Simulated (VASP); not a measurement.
Input:

```
CELL_PARAMETERS angstrom
      0.00000     2.99706     2.90715
      2.99706     0.00000     2.90715
      2.99706     2.99706     0.00000
ATOMIC_POSITIONS crystal
  Pb 0.00000 0.00000 0.00000
  F  0.25000 0.25000 0.25000
  F  0.75000 0.75000 0.75000
```

All values below come from PBE GGA, VASP's PBE PAW potentials (set 64) (plane waves; VASP). Numerical set-up: 600 eV cut-off, 6×6×6 Γ-centred mesh, Gaussian smearing of 0.050 eV, potentials Pb_d F.

### Question
Give the stress tensor in GPa (positive for a compressed cell).

### Answer

```
1.63  0.00  0.00
0.00  1.63  0.00
0.00  0.00  3.23
```
The pressure is its mean diagonal, 2.16 GPa.

The compound is PbF2 in the fluorite structure, the β form. This cell was strained or had an atom moved on purpose.
